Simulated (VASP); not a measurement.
Input:

```
Bi2Te3
1.0
    2.20906     1.27540    10.75243
   -2.20906     1.27540    10.75243
    0.00000    -2.55081    10.75243
Bi Te
2 3
Direct
  0.59504   0.60774   0.60398
  0.40553   0.39607   0.39133
  0.78873   0.78219   0.78159
  0.21341   0.21363   0.22240
  0.99729   0.00037   0.00070
```

The numbers are results of PBE GGA, VASP's PBE PAW potentials (set 64) (plane waves; VASP), not measurements. Run with 300 eV cut-off, 3×3×3 Γ-centred mesh, Fermi-Dirac smearing of 0.010 eV, potentials Bi_d Te.

At this cut-off the stress carries a Pulay error, which pulls relaxed volumes low.

**Question.** Give the force on each atom (eV/Å).

**Answer.** 
| atom | Fx | Fy | Fz |
|---|---|---|---|
| Bi1 | 0.091 | -0.022 | 0.164 |
| Bi2 | -0.049 | -0.031 | -0.111 |
| Te3 | 0.009 | 0.007 | -0.059 |
| Te4 | -0.085 | 0.052 | -0.081 |
| Te5 | 0.034 | -0.006 | 0.086 |

**Question.** Give the stress tensor in GPa (positive for a compressed cell).

**Answer.** 
```
 0.73  -0.03   0.06
-0.03   0.59  -0.15
 0.06  -0.15  -0.31
```
The pressure is its mean diagonal, 0.34 GPa.

The structure comes from a computed database's Bi2Te3 entry; how it stands against other phases isn't given here. The cell was not relaxed at this level, atoms are displaced from their ideal sites. The k-mesh is coarse (spacing up to 0.55 per Å, 2π included), so the numbers may not be converged in it.
